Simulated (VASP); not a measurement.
These are PBEsol GGA, VASP's PBE PAW potentials (set 64) (plane waves; VASP 6.6.1) values and carry that method's errors. For the first row: Numerical set-up: 400 eV cut-off, 12×12×12 Γ-centred mesh, tetrahedra with Blöchl corrections, potentials Ge_d Sb.

```json
[
 {"system": "GeSb (space group Fm-3m)", "energy (eV/atom)": "-4.6424"},
 {"system": "Ge (diamond)", "energy (eV/atom)": "-4.9367"},
 {"system": "Sb (a7)", "energy (eV/atom)": "-4.5604"}
]
```

The references are the elements' solids at the same level; no temperature or zero-point terms are added.    Spin-orbit coupling is left out.

**Question.** What is the formation energy per atom of GeSb?

**Answer.** The references average (1×(-4.9367) + 1×(-4.5604))/2 = -4.7485 eV, so the formation energy is -4.6424 − (-4.7485) = 0.106 eV/atom.
